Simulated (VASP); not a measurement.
# S on Cd(0001): which site?, part 3 of 7

Where does S sit on Cd(0001), and how strongly does it bind?

VASP 6.6.1, plane waves and PAW; the level of theory is named at each step.

So far. Step 3 (The bulk reference, job self-consistent run, k-mesh …): The run ends at a pressure of 0.95 GPa. Step 4 (Surface relaxation): The run ended after 11 ionic steps, 0.018 eV below its first step, once the forces on the free atoms met EDIFFG = -0.03.

## (5) Vacuum level and density of states

Level of this step: RPBE; plane waves and PAW (Cd) (VASP).

A static run writes the electrostatic potential without exchange and correlation (LVHAR), which is flat in the vacuum and gives the level to count from. The dipole correction cancels the field that unlike faces would set up across the vacuum.

INCAR reads:

```
SYSTEM = Cd
PREC = Normal
ENCUT = 320
EDIFF = 1E-06
NELM = 120
ISMEAR = 1
SIGMA = 0.15
LREAL = .FALSE.
ALGO = Fast
GGA = RP
NBANDS = 89
LORBIT = 11
LWAVE = .FALSE.
LCHARG = .FALSE.
KPAR = 4
IDIPOL = 3
LDIPOL = .TRUE.
DIPOL = 0.5 0.5 0.502
LVHAR = .TRUE.
LVACPOTAV = .TRUE.
NEDOS = 1500
```

POSCAR reads:

```
Cd
1.0
    6.1193625834      0.0000000000      0.0000000000
    3.0596812917      5.2995234522      0.0000000000
    0.0000000000      0.0000000000     20.8655268963
Cd
12
Selective dynamics
Direct
    0.0000000000      0.0000000000      0.3594445500  F F F
    0.5000000000      0.0000000000      0.3594445500  F F F
    0.0000000000      0.5000000000      0.3594445500  F F F
    0.5000000000      0.5000000000      0.3594445500  F F F
    0.8333333300      0.3333333300      0.5016713436  T T T
    0.3333333300      0.3333333300      0.5016713436  T T T
    0.8333333300      0.8333333300      0.5016713436  T T T
    0.3333333300      0.8333333300      0.5016713436  T T T
    0.0000000000      0.0000000000      0.6461359964  T T T
    0.5000000000      0.0000000000      0.6461359964  T T T
    0.0000000000      0.5000000000      0.6461359964  T T T
    0.5000000000      0.5000000000      0.6461359964  T T T
```

KPOINTS reads:

```
Automatic mesh
0
Gamma
6 6 1
0 0 0
```

PAW data sets: Cd (PBE family, release 64).

Run with:

```bash
$ mpirun -np 4 vasp_std
```

The log of the run:

```text
[... set-up lines as in an earlier step ...]
 entering main loop
       N       E                     dE             d eps       ncg     rms          rms(c)
DAV:   1     0.719026325137E+03    0.71903E+03   -0.54670E+04  1534   0.951E+02
DAV:   2     0.201295457418E+02   -0.69890E+03   -0.68021E+03  1351   0.302E+02
DAV:   3    -0.365922707675E+01   -0.23789E+02   -0.23527E+02  1393   0.566E+01
DAV:   4    -0.382697618829E+01   -0.16775E+00   -0.16754E+00  1314   0.399E+00
DAV:   5    -0.382999051011E+01   -0.30143E-02   -0.30142E-02  1444   0.398E-01    0.896E+00
RMM:   6    -0.364120052623E+01    0.18879E+00   -0.80101E-01  1258   0.390E+00    0.713E+00
RMM:   7    -0.368095752772E+01   -0.39757E-01   -0.36236E-01  1298   0.221E+00    0.169E+00
RMM:   8    -0.369446029095E+01   -0.13503E-01   -0.73507E-02  1389   0.143E+00    0.443E-01
RMM:   9    -0.367544711437E+01    0.19013E-01   -0.53439E-03  1411   0.213E-01    0.179E-01
RMM:  10    -0.367637034351E+01   -0.92323E-03   -0.11365E-03  1384   0.124E-01    0.973E-02
RMM:  11    -0.367674212299E+01   -0.37178E-03   -0.60445E-04  1389   0.109E-01    0.228E-02
RMM:  12    -0.367677987435E+01   -0.37751E-04   -0.52296E-05  1402   0.257E-02    0.815E-03
RMM:  13    -0.367682402806E+01   -0.44154E-04   -0.22792E-05  1280   0.157E-02    0.610E-03
RMM:  14    -0.367684344827E+01   -0.19420E-04   -0.48969E-06   973   0.744E-03    0.305E-03
RMM:  15    -0.367685882232E+01   -0.15374E-04   -0.28448E-06   950   0.400E-03    0.210E-03
RMM:  16    -0.367686302890E+01   -0.42066E-05   -0.95192E-07   855   0.214E-03    0.200E-03
RMM:  17    -0.367686336271E+01   -0.33381E-06   -0.44784E-07   636   0.121E-03
 -----------------------------------------------------------------------------
|                                                                             |
|           W    W    AA    RRRRR   N    N  II  N    N   GGGG   !!!           |
|           W    W   A  A   R    R  NN   N  II  NN   N  G    G  !!!           |
|           W    W  A    A  R    R  N N  N  II  N N  N  G       !!!           |
|           W WW W  AAAAAA  RRRRR   N  N N  II  N  N N  G  GGG   !            |
|           WW  WW  A    A  R   R   N   NN  II  N   NN  G    G                |
|           W    W  A    A  R    R  N    N  II  N    N   GGGG   !!!           |
|                                                                             |
|     Did not find any points to average over, which means that no vacuum     |
|     field-free region was found. Please increase the size of  your cell     |
|     in the dimension of the dipole correction to obtain accurate            |
|     workfunction values.                                                    |
|                                                                             |
 -----------------------------------------------------------------------------

   1 F= -.36768634E+01 E0= -.36692778E+01  d E =-.227567E-01
```

Wall time 60 s (4 MPI ranks of AMD EPYC 7R43, shared host); peak memory 1.2 GiB; 3.9 min of CPU time.

OUTCAR, selected parts (step 5):

```text
   NELECT =     144.0000    total number of electrons

 dipolmoment           0.000000      0.000000     -0.004055 electrons x Angstroem

 E-fermi :  -1.2229

 k-point     1 :       0.0000    0.0000    0.0000
  band No.  band energies     occupation
    ...
     69      -2.3432      2.00000
     70      -2.3432      2.00000
     71      -1.9142      2.00000
     72      -1.9142      2.00000
     73      -1.9142      2.00000
     74      -0.9379     -0.02177
     75      -0.9378     -0.02176
     76      -0.9378     -0.02176
     77      -0.0951     -0.00000
     78      -0.0951     -0.00000
    ...

  Total       -1.9762284     -1.9762284      0.1822221      0.0000000      0.0000000     -0.0000000
  in kB       -4.6792404     -4.6792404      0.4314587      0.0000000      0.0000000     -0.0000000
  external PRESSURE =      -2.9756740 kB  Pullay stress =       0.0000000 kB

 POSITION                                       TOTAL-FORCE (eV/Angst)
 -----------------------------------------------------------------------------------
      0.00000      0.00000      7.50000         0.000000      0.000000     -0.041824
      3.05968      0.00000      7.50000        -0.000000     -0.000000     -0.041824
      1.52984      2.64976      7.50000         0.000000      0.000000     -0.041824
      4.58952      2.64976      7.50000        -0.000000     -0.000000     -0.041824
      6.11936      1.76651     10.46764         0.000000      0.000000      0.029921
      3.05968      1.76651     10.46764         0.000000      0.000000      0.029921
      7.64920      4.41627     10.46764        -0.000000      0.000000      0.029921
      4.58952      4.41627     10.46764        -0.000000     -0.000000      0.029921
      0.00000      0.00000     13.48197         0.000000     -0.000000      0.011903
      3.05968      0.00000     13.48197        -0.000000      0.000000      0.011903
      1.52984      2.64976     13.48197         0.000000     -0.000000      0.011903
      4.58952      2.64976     13.48197         0.000000      0.000000      0.011903
 -----------------------------------------------------------------------------------
    total drift:                                0.000041      0.000023      0.032766

  FREE ENERGIE OF THE ION-ELECTRON SYSTEM (eV)
  ---------------------------------------------------
  free  energy   TOTEN  =        -3.6768633627 eV

  energy  without entropy=       -3.6541066717  energy(sigma->0) =       -3.66927780

 vacuum level on the upper side and lower side of the slab         2.558         2.581

[... 7 parts as in an earlier step ...]

[... 10 further parts left out ...]
```

Numbers from this step:

* electronic cycles: 17
* dipole moment: 0, 0, -0.004055 e·Å
* vacuum levels: 2.575, 2.597 eV
* work functions of the upper and lower face: 3.797, 3.820 eV

Zero at the Fermi level. The planar average of the electrostatic potential by height:

| height (Å) | planar average of the electrostatic potential (eV) |
| --- | --- |
| 0.0 | 3.81 |
| 0.5 | 3.82 |
| 1.0 | 3.82 |
| 1.5 | 3.82 |
| 2.0 | 3.82 |
| 2.5 | 3.82 |
| 3.0 | 3.82 |
| 3.5 | 3.82 |
| 4.0 | 3.81 |
| 4.5 | 3.79 |
| 5.0 | 3.72 |
| 5.5 | 3.49 |
| 6.0 | 2.72 |
| 6.5 | 0.0607 |
| 7.0 | -4.20 |
| 7.5 | -6.00 |
| 8.0 | -4.32 |
| 8.5 | -0.182 |
| 9.0 | 1.82 |
| 9.5 | -0.340 |
| 10.0 | -4.44 |
| 10.5 | -5.95 |
| 11.0 | -3.99 |
| 11.5 | 0.241 |
| 12.0 | 1.93 |
| 12.5 | -0.305 |
| 13.0 | -4.44 |
| 13.5 | -6.00 |
| 14.0 | -4.09 |
| 14.5 | 0.200 |
| 15.0 | 2.76 |
| 15.5 | 3.48 |
| 16.0 | 3.70 |
| 16.5 | 3.77 |
| 17.0 | 3.79 |
| 17.5 | 3.80 |
| 18.0 | 3.80 |
| 18.5 | 3.80 |
| 19.0 | 3.80 |
| 19.5 | 3.80 |
| 20.0 | 3.80 |
| 20.5 | 3.80 |

Density of states in the PAW spheres, an atom over height of the layer and energy from the Fermi level.

Values in states/eV, 22 rows by 3 columns, each cell a mean:
```
0.07 0.05 0.07
0.24 0.19 0.25
0.06 0.10 0.06
0.12 0.18 0.12
0.18 0.17 0.17
0.19 0.12 0.19
0.09 0.10 0.09
0.09 0.12 0.09
0.17 0.20 0.17
0.15 0.10 0.15
0.10 0.11 0.10
0.14 0.18 0.14
0.18 0.14 0.18
0.04 0.05 0.04
0.11 0.07 0.11
0.09 0.10 0.09
0.09 0.05 0.09
0.09 0.10 0.09
0.01 0.03 0.01
0.04 0.07 0.03
0.02 0.05 0.02
0.27 0.53 0.22
```
Columns: height of the layer (Å) from 7.5 to 13.5; rows upwards: energy from the Fermi level (eV) from -7.9 to 0.5.

The map of layer states is cut here 0.5 eV above the Fermi level, so it leaves out the states above that.

The vacuum level lies 3.80 eV above the Fermi level at the upper face; both faces agree, as the slab has next to no dipole.

The program found no field-free point at its default tolerance, and its printed vacuum level lies off the flat part of the planar average, by -0.02 eV at the upper face; the levels here are read from the flat part.

On this mesh the fine structure of the density of states is sampling noise, and high empty states may be cut by the number of bands.

## (6) Relaxing the atoms

This step: RPBE; plane waves and PAW (S) (VASP 6.6.1).

System of this step: S8. The cell holds 8 atoms: 8 S. Cell: a = 14.000 Å, b = 14.500 Å, c = 11.000 Å, α = 90.0°, β = 90.0°, γ = 90.0°. Vacuum lies along a, b and c.

The reference for S is the S8 molecule, relaxed in a box at the cutoff of the large cell.

INCAR reads:

```
SYSTEM = S
PREC = Normal
ENCUT = 320
EDIFF = 1E-05
NELM = 120
ISMEAR = 0
SIGMA = 0.01
LREAL = .FALSE.
ALGO = Fast
GGA = RP
NBANDS = 32
LORBIT = 11
LWAVE = .FALSE.
LCHARG = .FALSE.
NCORE = 4
IBRION = 2
NSW = 30
ISIF = 2
EDIFFG = -0.03
POTIM = 0.4
MAXMIX = 40
ISYM = 0
```

POSCAR reads:

```
S
1.0
   14.0000000000      0.0000000000      0.0000000000
    0.0000000000     14.5000000000      0.0000000000
    0.0000000000      0.0000000000     11.0000000000
S
8
Direct
    0.6692857100      0.5000000000      0.5454545500
    0.6197030800      0.6155753800      0.4545454500
    0.5000000000      0.6634482800      0.5454545500
    0.3802969200      0.6155753800      0.4545454500
    0.3307142900      0.5000000000      0.5454545500
    0.3802969200      0.3844246200      0.4545454500
    0.5000000000      0.3365517200      0.5454545500
    0.6197030800      0.3844246200      0.4545454500
```

KPOINTS reads:

```
Automatic mesh
0
Gamma
1 1 1
0 0 0
```

PAW data sets: S (PBE family, release 64).

Run with:

```bash
$ mpirun -np 4 vasp_gam
```

The log of the run:

```text
[banner, memory and clock lines left out]
running    4 mpi-ranks, on    1 nodes
 distrk:  each k-point on    4 cores,    1 groups
 distr:  one band on    4 cores,    1 groups

 POSCAR found type information on POSCAR S
 POSCAR found :  1 types and       8 ions
 [... a notice as in an earlier step ...]

 LDA part: xc-table for (Slater+PW92), standard interpolation
 POSCAR, INCAR and KPOINTS ok, starting setup
 FFT: planning ... GRIDC
 FFT: planning ... GRID_SOFT
 FFT: planning ... GRID
 WAVECAR not read
 entering main loop
       N       E                     dE             d eps       ncg     rms          rms(c)
DAV:   1     0.383633780283E+03    0.38363E+03   -0.10754E+04    80   0.657E+02
DAV:   2     0.758906232218E+02   -0.30774E+03   -0.29219E+03   112   0.125E+02
DAV:   3    -0.259102688792E+02   -0.10180E+03   -0.10152E+03    88   0.882E+01
DAV:   4    -0.315530678548E+02   -0.56428E+01   -0.55754E+01    80   0.279E+01
DAV:   5    -0.316532912746E+02   -0.10022E+00   -0.10001E+00    88   0.407E+00    0.315E+01
RMM:   6    -0.314183383992E+02    0.23495E+00   -0.10744E-01    64   0.155E+00    0.188E+01
RMM:   7    -0.313085101150E+02    0.10983E+00   -0.33642E-01    64   0.254E+00    0.458E-01
RMM:   8    -0.313136678806E+02   -0.51578E-02   -0.41667E-02    68   0.101E+00    0.456E-01
RMM:   9    -0.313170643014E+02   -0.33964E-02   -0.95646E-03    68   0.437E-01    0.834E-02
RMM:  10    -0.313180511887E+02   -0.98689E-03   -0.20068E-03    77   0.218E-01    0.206E-01
RMM:  11    -0.313193252579E+02   -0.12741E-02   -0.47057E-04    64   0.848E-02    0.321E-02
RMM:  12    -0.313198887051E+02   -0.56345E-03   -0.17925E-04    58   0.515E-02    0.320E-02
RMM:  13    -0.313208915213E+02   -0.10028E-02   -0.28787E-04    57   0.549E-02    0.512E-02
RMM:  14    -0.313209067656E+02   -0.15244E-04   -0.40665E-05    50   0.239E-02    0.588E-02
RMM:  15    -0.313214453252E+02   -0.53856E-03   -0.61552E-05    52   0.218E-02    0.864E-03
RMM:  16    -0.313215193105E+02   -0.73985E-04   -0.32656E-05    49   0.140E-02    0.293E-03
RMM:  17    -0.313216815044E+02   -0.16219E-03   -0.11099E-05    36   0.103E-02    0.193E-03
RMM:  18    -0.313217333100E+02   -0.51806E-04   -0.58147E-06    34   0.678E-03    0.455E-03
RMM:  19    -0.313217529383E+02   -0.19628E-04   -0.24720E-06    28   0.472E-03    0.305E-03
RMM:  20    -0.313217661009E+02   -0.13163E-04   -0.14325E-06    23   0.403E-03    0.640E-04
RMM:  21    -0.313217693946E+02   -0.32937E-05   -0.54723E-07    21   0.352E-03
   1 F= -.31321769E+02 E0= -.31321769E+02  d E =-.313218E+02
 curvature:   0.00 expect dE= 0.000E+00 dE for cont linesearch  0.000E+00
 trial: gam= 0.00000 g(F)=  0.143E-01 g(S)=  0.000E+00 ort = 0.000E+00 (trialstep = 0.100E+01)
 search vector abs. value=  0.143E-01
 bond charge predicted
       N       E                     dE             d eps       ncg     rms          rms(c)
DAV:   1    -0.313290561410E+02   -0.72900E-02   -0.56070E-01    80   0.308E+00    0.516E-01
RMM:   2    -0.313238764201E+02    0.51797E-02   -0.32392E-02    64   0.894E-01    0.239E-01
RMM:   3    -0.313309179128E+02   -0.70415E-02   -0.10676E-02    64   0.513E-01    0.203E-01
RMM:   4    -0.313313986855E+02   -0.48077E-03   -0.30349E-03    72   0.254E-01    0.179E-01
RMM:   5    -0.313310145496E+02    0.38414E-03   -0.64282E-04    64   0.113E-01    0.714E-02
RMM:   6    -0.313315301102E+02   -0.51556E-03   -0.19272E-04    64   0.630E-02    0.327E-02
RMM:   7    -0.313316108165E+02   -0.80706E-04   -0.78611E-05    62   0.377E-02    0.251E-02
RMM:   8    -0.313316044656E+02    0.63509E-05   -0.17427E-05    40   0.184E-02
   2 F= -.31331604E+02 E0= -.31331604E+02  d E =-.983507E-02
[...]
3 F= -.31333276E+02 E0= -.31333276E+02  d E =-.115066E-01
[...]
4 F= -.31338360E+02 E0= -.31338360E+02  d E =-.508407E-02
 trial-energy change:   -0.005084  1 .order   -0.005121   -0.006263   -0.003978
 step:   3.0623(harm=  3.0623)  dis= 0.01832  next Energy=   -31.341858 (dE=-0.858E-02)
 bond charge predicted
       N       E                     dE             d eps       ncg     rms          rms(c)
DAV:   1    -0.313347498341E+02    0.36022E-02   -0.13192E+00    64   0.453E+00    0.669E-01
RMM:   2    -0.313399939746E+02   -0.52441E-02   -0.61695E-02    64   0.127E+00    0.283E-01
RMM:   3    -0.313413281666E+02   -0.13342E-02   -0.14011E-02    66   0.626E-01    0.141E-01
RMM:   4    -0.313417440193E+02   -0.41585E-03   -0.40706E-03    81   0.292E-01    0.249E-01
RMM:   5    -0.313417583700E+02   -0.14351E-04   -0.22488E-04    68   0.717E-02    0.256E-01
RMM:   6    -0.313417615607E+02   -0.31907E-05   -0.30559E-05    46   0.268E-02
   5 F= -.31341762E+02 E0= -.31341762E+02  d E =-.848556E-02
 curvature:  -2.10 expect dE=-0.156E-04 dE for cont linesearch -0.647E-05
 trial: gam=-0.00441 g(F)=  0.744E-05 g(S)=  0.000E+00 ort = 0.154E-03 (trialstep = 0.151E+01)
 search vector abs. value=  0.623E-05
 reached required accuracy - stopping structural energy minimisation
```

Elapsed: 28 s, on 4 MPI ranks; peak memory 0.73 GiB; 1.8 min of CPU time.

From OUTCAR (step 6):

```text
   k-points           NKPTS =      1   k-points in BZ     NKDIM =      1   number of bands    NBANDS=     32

   ENCUT  =  320.0 eV  23.52 Ry    4.85 a.u.  20.42 21.15 16.04*2*pi/ulx,y,z

   NELECT =      48.0000    total number of electrons

 E-fermi :  -5.6417

 k-point     1 :       0.0000    0.0000    0.0000
  band No.  band energies     occupation
    ...
     20      -6.1029      2.00000
     21      -6.1026      2.00000
     22      -5.8748      2.00000
     23      -5.8748      2.00000
     24      -5.6950      2.00000
     25      -2.4565      0.00000
     26      -2.4563      0.00000
     27      -2.0810      0.00000
     28      -1.1776      0.00000
     29      -1.1771      0.00000
    ...

  Total       -0.2495337     -0.2587289     -0.3168907      0.0003513     -0.0002976     -0.0001157
  in kB       -0.1790404     -0.1856380     -0.2273691      0.0002521     -0.0002135     -0.0000830
  external PRESSURE =      -0.1973491 kB  Pullay stress =       0.0000000 kB

 POSITION                                       TOTAL-FORCE (eV/Angst)
 -----------------------------------------------------------------------------------
      9.39298      7.25001      5.98383         0.002222     -0.000015     -0.004372
      8.69196      8.94214      5.01601         0.001821      0.001551      0.004327
      7.00000      9.64295      5.98412         0.000012      0.002306     -0.004274
      5.30803      8.94213      5.01602        -0.001820      0.001650      0.004293
      4.60702      7.25001      5.98384        -0.002215     -0.000076     -0.004397
      5.30805      5.55786      5.01603        -0.001914     -0.001517      0.004322
      7.00001      4.85705      5.98413        -0.000080     -0.002347     -0.004157
      8.69196      5.55786      5.01603         0.001973     -0.001553      0.004258
 -----------------------------------------------------------------------------------
    total drift:                                0.000012     -0.000006      0.003738

  FREE ENERGIE OF THE ION-ELECTRON SYSTEM (eV)
  ---------------------------------------------------
  free  energy   TOTEN  =       -31.3417615607 eV

  energy  without entropy=      -31.3417615607  energy(sigma->0) =      -31.34176156

[... 1 part as in an earlier step ...]

[... 7 further parts left out ...]
```

Relaxation path:

| step | energy less that of the first step (eV) | largest force (eV/Å) |
| --- | --- | --- |
| 1 | 0.0000 | 0.2159 |
| 2 | -0.0098 | 0.1140 |
| 3 | -0.0115 | 0.1346 |
| 4 | -0.0166 | 0.0837 |
| 5 | -0.0200 | 0.0050 |

The atoms that moved most (Å):

| atom | dx | dy | dz | length |
| --- | --- | --- | --- | --- |
| S1 | 0.023 | 0.000 | -0.016 | 0.028 |
| S5 | -0.023 | 0.000 | -0.016 | 0.028 |
| S8 | 0.016 | -0.016 | 0.016 | 0.028 |
| S4 | -0.016 | 0.016 | 0.016 | 0.028 |
| S6 | -0.016 | -0.016 | 0.016 | 0.028 |
| S2 | 0.016 | 0.016 | 0.016 | 0.028 |
| S3 | 0.000 | 0.023 | -0.016 | 0.028 |
| S7 | 0.000 | -0.023 | -0.016 | 0.028 |

Final coordinates:

```
S
1.0
    14.00000    0.00000    0.00000
     0.00000   14.50000    0.00000
     0.00000    0.00000   11.00000
S
8
Direct
  0.67093 0.50000 0.54398
  0.62085 0.61670 0.45600
  0.50000 0.66503 0.54401
  0.37914 0.61670 0.45600
  0.32907 0.50000 0.54399
  0.37915 0.38330 0.45600
  0.50000 0.33497 0.54401
  0.62085 0.38330 0.45600
```

This step gave:

```yaml
electronic_cycles: 49
electrons: 48
free_energy_toten: -31.34 eV
gap_between_the_highest_filled_and_lowest_empty_level: 3.239 eV
```

The run ended after 5 ionic steps, 0.020 eV below its first step, once the forces on the free atoms met EDIFFG = -0.03.

Energy at zero smearing: -31.34176 eV.

[end of part 3 of 7]

[Lines on the potential files, build, host, timing and source positions are cut from VASP's logs without a mark.]

[Logs are printed without paths, hosts, clocks, repeated set-up lines and the standing remarks that a program may print on its own settings, such as how far it seeks lower states.]

[Hosts, paths, dates, database ids (printed as entryN), source tags and the programs' standing remarks are cut or masked in the printed files.]

[Runs that stopped without an error message from VASP are left out.]

[In band tables of VASP the shares of atoms and orbitals are scaled to a sum of 1 inside the atoms' spheres.]
